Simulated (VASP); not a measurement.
Output of a VASP run:

**OSZICAR**
```
       N       E                     dE             d eps       ncg     rms          rms(c)
DAV:   1    -0.103273559898E+02   -0.10327E+02   -0.26810E+03   944   0.681E+02
DAV:   2    -0.333056230086E+02   -0.22978E+02   -0.22230E+02  1288   0.866E+01
DAV:   3    -0.338421229098E+02   -0.53650E+00   -0.53650E+00  1240   0.165E+01
DAV:   4    -0.338456694774E+02   -0.35466E-02   -0.35466E-02  1416   0.163E+00
DAV:   5    -0.338456938921E+02   -0.24415E-04   -0.24415E-04  1272   0.104E-01    0.363E+00
DAV:   6    -0.328565329223E+02    0.98916E+00   -0.27474E-01  1088   0.343E+00    0.237E+00
DAV:   7    -0.328201742033E+02    0.36359E-01   -0.17200E-01   992   0.267E+00    0.506E-01
DAV:   8    -0.328647701308E+02   -0.44596E-01   -0.95688E-02   952   0.241E+00    0.397E-01
DAV:   9    -0.328671373810E+02   -0.23673E-02   -0.16908E-02   944   0.109E+00    0.104E-01
DAV:  10    -0.328775371149E+02   -0.10400E-01   -0.10835E-02   960   0.916E-01    0.619E-02
DAV:  11    -0.328780656894E+02   -0.52857E-03   -0.13783E-03  1032   0.324E-01    0.325E-02
DAV:  12    -0.328783009818E+02   -0.23529E-03   -0.14374E-04  1000   0.128E-01    0.149E-02
DAV:  13    -0.328782462747E+02    0.54707E-04   -0.80503E-05  1008   0.920E-02    0.105E-02
DAV:  14    -0.328783064894E+02   -0.60215E-04   -0.72479E-05   944   0.873E-02    0.591E-03
DAV:  15    -0.328783100575E+02   -0.35681E-05   -0.21085E-06  1176   0.169E-02    0.285E-03
DAV:  16    -0.328783103545E+02   -0.29700E-06   -0.10769E-07  1112   0.360E-03    0.237E-03
DAV:  17    -0.328783101026E+02    0.25187E-06   -0.66415E-08   888   0.318E-03    0.940E-04
DAV:  18    -0.328783104692E+02   -0.36655E-06   -0.95303E-08   568   0.310E-03    0.345E-04
DAV:  19    -0.328783104288E+02    0.40380E-07   -0.63130E-09   472   0.744E-04
   1 F= -.32878310E+02 E0= -.32878310E+02  d E =-.175661E-13
```

### OUTCAR
```
------------------------ aborting loop because EDIFF is reached ----------------------------------------
  FORCE on cell =-STRESS in cart. coord.  units (eV):
  Direction    XX          YY          ZZ          XY          YZ          ZX
  --------------------------------------------------------------------------------------
  Total       -1.6956233     -1.0313791     -1.6956233      0.0000000     -0.0000000      0.0000000
  in kB      -42.5080416    -25.8559232    -42.5080416      0.0000000     -0.0000000      0.0000000
  external PRESSURE =     -36.9573354 kB  Pullay stress =       0.0000000 kB
  volume of cell :       63.91
      direct lattice vectors                 reciprocal lattice vectors
     0.000000000  3.091415613  3.215072237    -0.155517501  0.161738201  0.155517501
     3.215072237  0.000000000  3.215072237     0.155517501 -0.161738201  0.155517501
     3.215072237  3.091415613  0.000000000     0.155517501  0.161738201 -0.155517501
 POSITION                                       TOTAL-FORCE (eV/Angst)
 -----------------------------------------------------------------------------------
      0.00000      0.00000      0.00000         0.000000      0.000000      0.000000
      1.60754      1.54571      1.60754        -0.000000     -0.000000     -0.000000
 -----------------------------------------------------------------------------------
    total drift:                               -0.000001     -0.000002     -0.000001
  FREE ENERGIE OF THE ION-ELECTRON SYSTEM (eV)
  ---------------------------------------------------
  free  energy   TOTEN  =       -32.8783104288 eV

  energy  without entropy=      -32.8783104288  energy(sigma->0) =      -32.87831043
```
(Selected blocks of OUTCAR.)

**POSCAR**
```
AlSb
1
    0.0000000000     3.0914156127     3.2150722372
    3.2150722372     0.0000000000     3.2150722372
    3.2150722372     3.0914156127     0.0000000000
Al Sb
1 1
Direct
  0.0000000000   0.0000000000   0.0000000000
  0.2500000000   0.2500000000   0.2500000000
```

Q: Reconstruct the remaining input files.

A: Several could match; the one computed here: the input of the run itself, r2SCAN meta-GGA, plane waves, VASP's PBE PAW potentials (set 64).

INCAR:
```
ALGO  =  Normal
EDIFF  =  1E-7
ENCUT  =  480
ISIF  =  2
ISMEAR  =  0
LASPH  =  .TRUE.
LCHARG  =  .FALSE.
LMAXMIX  =  4
LMIXTAU  =  .TRUE.
LREAL  =  .FALSE.
LWAVE  =  .FALSE.
METAGGA  =  R2SCAN
NELM  =  100
PREC  =  Accurate
SIGMA  =  0.05
SYSTEM  =  AlSb
```

### KPOINTS
```
Automatic mesh
0
Gamma
8 8 8
0 0 0
```

POTCAR, in this order: Al Sb (PBE.64 set). Program: vasp_std.

The compound is AlSb in the zinc blende structure. This cell was strained or had an atom moved on purpose.
